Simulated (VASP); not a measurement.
VASP runs on CdI₂ (1T layered) share one base input (PBE GGA, plane waves, VASP's PBE PAW potentials (set 64)) and change the settings named in each case.

INCAR:
```
! general
SYSTEM  = CdI2
PREC    = Accurate
ENCUT   = 400
LREAL   = .FALSE.
LASPH   = .TRUE.

! electronic loop
EDIFF   = 1E-6
NELM    = 100
ALGO    = Normal
LMAXMIX = 4

! smearing
ISMEAR  = 0
SIGMA   = 0.05

! functional
GGA     = PE

! ions
ISIF    = 2

! output
LWAVE   = .FALSE.
LCHARG  = .FALSE.
```

POSCAR:
```
CdI2
1
    2.1200000000    -3.6719480000     0.0000000000
    2.1200000000     3.6719480000     0.0000000000
    0.0000000000     0.0000000000     6.8600000000
Cd I
1 2
Direct
  0.0000000000   0.0000000000   0.0000000000
  0.3333330000   0.6666670000   0.2490000000
  0.6666670000   0.3333330000   0.7510000000
```

File KPOINTS:
```
Automatic mesh
0
Gamma
6 6 3
0 0 0
```

POTCAR, in this order: Cd I (PBE.64 set). Program: vasp_std.

```csv
change,electronic steps
base run,13
ALGO = Fast,13
ALGO = VeryFast,20
ALGO = All,15
ALGO = Damped,22
ALGO = Conjugate,15
```

The compound is CdI2 in the 1T layered structure. The cell was not relaxed at this level.
